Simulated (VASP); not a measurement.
# CaZrN2 (P4/mmm) in VASP: further runs

Aim: see how the results for CaZrN2 move with the level of theory and the settings. Levels: PBE, r2SCAN. Tasks: single point, relaxation of cell and atoms.

All numbers are computed with VASP 6.6.1; they aren't measurements. Logs are shortened: lines on timing, memory, paths and dates and some standing lists are left out, and cuts for length are marked.

**1. The cell of the first run**

It takes space group P4/mmm (No. 123, tetragonal). Conventional cell: a = 3.354 Å, b = 3.354 Å, c = 4.644 Å, α = 90.00°, β = 90.00°, γ = 90.00°. Ca (site symmetry 4/mmm) has 6 N at 2.32 to 2.37 Å within 3.1 Å. N (site symmetry 4/mmm) has 2 Ca at 2.32 Å and 4 Zr at 2.37 Å within 3.1 Å. N (site symmetry 4/mmm) has 2 Zr at 2.32 Å and 4 Ca at 2.37 Å within 3.1 Å. Within 3.1 Å of Zr (site symmetry 4/mmm) lie 6 N at 2.32 to 2.37 Å.

**2. Single point, PBE**

INCAR reads:

```
SYSTEM = CaZrN2
ALGO = Normal
EDIFF = 1E-6
ENCUT = 520
GGA = PE
ISIF = 2
ISMEAR = -1
LASPH = .True.
LCHARG = .True.
LELF = .True.
LREAL = .False.
LVHAR = .True.
LWAVE = .False.
NBANDS = 24
NELM = 100
PREC = Accurate
SIGMA = 0.02
```

KPOINTS reads:

```
k-points
0
Gamma
  6 6 6
  0 0 0
```

POSCAR reads:

```
CaZrN2
1.0
    3.3536447752      0.0000000000      0.0000000000
    0.0000000000      3.3536447752      0.0000000000
    0.0000000000      0.0000000000      4.6444607854
Ca N Zr
1 2 1
Direct
    0.0000000000      0.0000000000      0.0000000000
    0.0000000000      0.0000000000      0.5000000000
    0.5000000000      0.5000000000      0.0000000000
    0.5000000000      0.5000000000      0.5000000000
```

Potentials or basis: VASP PAW PBE potentials, release 64 (Ca_sv, N, Zr_sv).

On the command line:

```bash
> cat potpaw_PBE.64/Ca_sv/POTCAR potpaw_PBE.64/N/POTCAR potpaw_PBE.64/Zr_sv/POTCAR > POTCAR
> mpirun -np 1 vasp_std > vasp.out
```

OUTCAR:

```text
SYSTEM = CaZrN2
   EDIFF = 1E-6
   ENCUT = 520
   GGA = PE
   ISIF = 2
   ISMEAR = -1
   LASPH = .True.
   LREAL = .False.
   NELM = 100
   PREC = Accurate

 ion  position               nearest neighbor table
   1  0.000  0.000  0.000-   2 2.32   2 2.32   3 2.37   3 2.37   3 2.37   3 2.37   4 3.32   4 3.32
                             4 3.32   4 3.32   4 3.32   4 3.32   4 3.32   4 3.32
   2  0.000  0.000  0.500-   1 2.32   1 2.32   4 2.37   4 2.37   4 2.37   4 2.37
   3  0.500  0.500  0.000-   4 2.32   4 2.32   1 2.37   1 2.37   1 2.37   1 2.37
   4  0.500  0.500  0.500-   3 2.32   3 2.32   2 2.37   2 2.37   2 2.37   2 2.37   1 3.32   1 3.32
                             1 3.32   1 3.32   1 3.32   1 3.32   1 3.32   1 3.32

  LATTYP: Found a simple tetragonal cell.
 ALAT       =     3.3536447752
 C/A-ratio  =     1.3848994443

  Lattice vectors:

 A1 = (   3.3536447752,   0.0000000000,   0.0000000000)
 A2 = (   0.0000000000,   3.3536447752,   0.0000000000)
 A3 = (   0.0000000000,   0.0000000000,   4.6444607854)

Analysis of symmetry for initial positions (statically):
=====================================================================
 Subroutine PRICEL returns:
 Original cell was already a primitive cell.

 Routine SETGRP: Setting up the symmetry group for a
 simple tetragonal supercell.

 Subroutine GETGRP returns: Found 16 space group operations
 (whereof 16 operations were pure point group operations)
 out of a pool of 16 trial point group operations.

The static configuration has the point symmetry D_4h.

Analysis of symmetry for dynamics (positions and initial velocities):
=====================================================================
 Subroutine PRICEL returns:
 Original cell was already a primitive cell.

 Routine SETGRP: Setting up the symmetry group for a
 simple tetragonal supercell.

 Subroutine GETGRP returns: Found 16 space group operations
 (whereof 16 operations were pure point group operations)
 out of a pool of 16 trial point group operations.

The dynamic configuration has the point symmetry D_4h.

 Subroutine INISYM returns: Found 16 space group operations
 (whereof 16 operations are pure point group operations),
 and found     1 'primitive' translations

----------------------------------------------------------------------------------------

                                     Primitive cell

[... 86 lines left out ...]
   ISTART =      0    job   : 0-new  1-cont  2-samecut
   ICHARG =      2    charge: 1-file 2-atom 10-const
   ISPIN  =      1    spin polarized calculation?
   LNONCOLLINEAR =      F non collinear calculations
   LSORBIT =      F    spin-orbit coupling
   LASPH  =      T    aspherical Exc in radial PAW
   ENCUT  =  520.0 eV  38.22 Ry    6.18 a.u.   6.24  6.24  8.64*2*pi/ulx,y,z
   NELM   =    100;   NELMIN=  2; NELMDL= -5     # of ELM steps
   EDIFF  = 0.1E-05   stopping-criterion for ELM
   LREAL  =      F    real-space projection
   EDIFFG = 0.1E-04   stopping-criterion for IOM
   NSW    =      0    number of steps for IOM
   IBRION =     -1    ionic relax: 0-MD 1-quasi-New 2-CG
   NFREE  =      0    steps in history (QN), initial steepest desc. (CG)
   ISIF   =      2    stress and relaxation
   ISYM   =      2    0-nonsym 1-usesym 2-fastsym
   POTIM  = 0.5000    time-step for ionic-motion
   TEBEG  =    0.0;   TEEND  =   0.0 temperature during run
   PSTRESS=    0.0 pullay stress
   NELECT =      32.0000    total number of electrons
   NUPDOWN=      -1.0000    fix difference up-down
   EMIN   =  10.00;   EMAX   =-10.00  energy-range for DOS
   EFERMI =   0.00;   METHOD = LEGACY
   ISMEAR =    -1;   SIGMA  =   0.02  broadening in eV -4-tet -1-fermi 0-gaus
   EFERMI_NEDOS =   21; number of points for ismear=-14 and -15
   IALGO  =     38    algorithm
   IMIX   =      4    mixing-type and parameters
     AMIX     =   0.40;   BMIX     =  1.00
     AMIX_MAG =   1.60;   BMIX_MAG =  1.00
  volume/ion in A,a.u.               =      13.06        88.13
  Fermi-wavevector in a.u.,A,eV,Ry     =   1.390385  2.627446 26.302374  1.933170
  Thomas-Fermi vector in A             =   2.514325
   LORBIT       =      0    0 simple, 1 ext, 2 COOP (PROOUT), +10 PAW based schemes
   GGA     = PE    functional components
   LHFCALC =     F    Hartree Fock is set to
   AEXX    =    0.0000 exact exchange contribution
   IVDW    =     0    specifies the selected vdW correction
   LEPSILON=     F    determine dielectric tensor
   LRPA    =     F    only Hartree local field effects (RPA)
 non-spin polarized calculation
  energy-cutoff  :      520.00
  volume of cell :       52.24
 maximum number of plane-waves:      1433
 NGX is ok and might be reduce to    28
   NGX = 13   NGY = 13   NGZ = 17

 number of electron      32.0000000 magnetization

 Free energy of the ion-electron system (eV)
  ---------------------------------------------------
  ext. energy  EPLUGINS =         0.00000000
  ---------------------------------------------------
  free energy    TOTEN  =       -32.27605432 eV

  energy without entropy =      -32.27541824  energy(sigma->0) =      -32.27573628

 E-fermi :   6.5964     XC(G=0): -11.5304

 val. band max:        6.5671077062   @ k =   0.1667   0.1667   0.0000
 cond. band min:       6.6481506185   @ k =   0.0000   0.0000   0.0000
 fundamental gap:      0.0810429123
 Fermi energy:         6.5964220213

 k-point     1 :       0.0000    0.0000    0.0000
  band No.  band energies     occupation
      1     -42.1786      2.00000
      2     -30.8908      2.00000
      3     -20.1144      2.00000
      4     -20.0843      2.00000
      5     -20.0843      2.00000
      6     -12.2183      2.00000
[... 637 lines left out ...]
     23      14.5675      0.00000
     24      14.6059      0.00000

 [... further k-points ...]
[... 5 lines left out ...]
  --------------------------------------------------------------------------------------
  -------------------------------------------------------------------------------------
  Total        0.1477187      0.1477187      0.1997954      0.0000000     -0.0000000     -0.0000000
  in kB        4.5308192      4.5308192      6.1281109      0.0000000     -0.0000000     -0.0000000
  external PRESSURE =       5.0632498 kB  Pullay stress =       0.0000000 kB

 VOLUME and BASIS-vectors are now :
 -----------------------------------------------------------------------------
  energy-cutoff  :      520.00
  volume of cell :       52.24
      direct lattice vectors                 reciprocal lattice vectors
     3.353644775  0.000000000  0.000000000     0.298183042  0.000000000  0.000000000
     0.000000000  3.353644775  0.000000000     0.000000000  0.298183042  0.000000000
     0.000000000  0.000000000  4.644460785     0.000000000  0.000000000  0.215310247

 POSITION                                       TOTAL-FORCE (eV/Angst)
 -----------------------------------------------------------------------------------
      0.00000      0.00000      0.00000         0.000000      0.000000      0.000000
      0.00000      0.00000      2.32223         0.000000      0.000000      0.000000
      1.67682      1.67682      0.00000         0.000000      0.000000      0.000000
      1.67682      1.67682      2.32223         0.000000      0.000000      0.000000
 -----------------------------------------------------------------------------------
    total drift:                                0.000000      0.000000      0.000000

  FREE ENERGIE OF THE ION-ELECTRON SYSTEM (eV)
  ---------------------------------------------------
  free  energy   TOTEN  =       -32.2760543184 eV

  energy  without entropy=      -32.2754182382  energy(sigma->0) =      -32.27573628
```

OSZICAR:

```text
N       E                     dE             d eps       ncg     rms          rms(c)
DAV:   1     0.286007228788E+03    0.28601E+03   -0.16843E+04  1920   0.137E+03
DAV:   2    -0.192730842114E+02   -0.30528E+03   -0.28780E+03  2264   0.383E+02
DAV:   3    -0.394934526494E+02   -0.20220E+02   -0.20007E+02  3144   0.929E+01
DAV:   4    -0.404366960206E+02   -0.94324E+00   -0.94167E+00  2536   0.157E+01
DAV:   5    -0.404540617522E+02   -0.17366E-01   -0.17365E-01  2760   0.193E+00    0.196E+01
DAV:   6    -0.327538884130E+02    0.77002E+01   -0.34287E+01  2408   0.317E+01    0.831E+00
DAV:   7    -0.323801939214E+02    0.37369E+00   -0.41067E+00  2736   0.114E+01    0.570E+00
DAV:   8    -0.323732263140E+02    0.69676E-02   -0.11398E+00  2584   0.759E+00    0.286E+00
DAV:   9    -0.322788104651E+02    0.94416E-01   -0.24471E-01  2344   0.412E+00    0.740E-01
DAV:  10    -0.322756756449E+02    0.31348E-02   -0.24890E-02  2656   0.115E+00    0.625E-01
DAV:  11    -0.322761860653E+02   -0.51042E-03   -0.62358E-03  2544   0.554E-01    0.126E-01
DAV:  12    -0.322761070962E+02    0.78969E-04   -0.14402E-03  2496   0.234E-01    0.774E-02
DAV:  13    -0.322760544723E+02    0.52624E-04   -0.16595E-04  2392   0.987E-02    0.216E-02
DAV:  14    -0.322760542929E+02    0.17940E-06   -0.40923E-05  2520   0.319E-02    0.419E-03
DAV:  15    -0.322760543184E+02   -0.25515E-07   -0.19885E-06  1944   0.833E-03
   1 F= -.32276054E+02 E0= -.32275736E+02  d E =-.636080E-03
```

It took 28 s on 1 thread of Intel Xeon 6975P-C (Granite Rapids), shared host; peak memory 0.2 GiB.

What came out:

* Free energy: -32.2761 eV
* Pressure: 0.5 GPa
* Band gap on the k mesh: zero (bands 16 and 17 overlap by 0.80 eV)

Stress tensor (GPa, compression positive):
```
0.45 0.00 0.00
0.00 0.45 0.00
0.00 0.00 0.61
```

Levels at points of the mesh, in eV from the Fermi level:
```csv
k point,band 14,band 15,band 16,band 17,band 18,band 19
"(0.00, 0.00, 0.00)",-0.89,0.05,0.40,0.40,2.30,2.30
"(0.50, 0.00, 0.00)",-2.14,-1.19,-1.00,3.06,3.32,3.74
"(0.50, 0.50, 0.00)",-0.37,-0.32,-0.32,-0.11,-0.11,4.74
"(0.00, 0.00, 0.50)",-1.30,-0.66,-0.40,-0.40,3.23,3.75
"(0.50, 0.00, 0.50)",-3.09,-1.53,-1.51,3.85,4.36,4.44
"(0.50, 0.50, 0.50)",-2.08,-1.80,-1.80,3.16,3.16,4.96
```

[end of part 1 of 2]
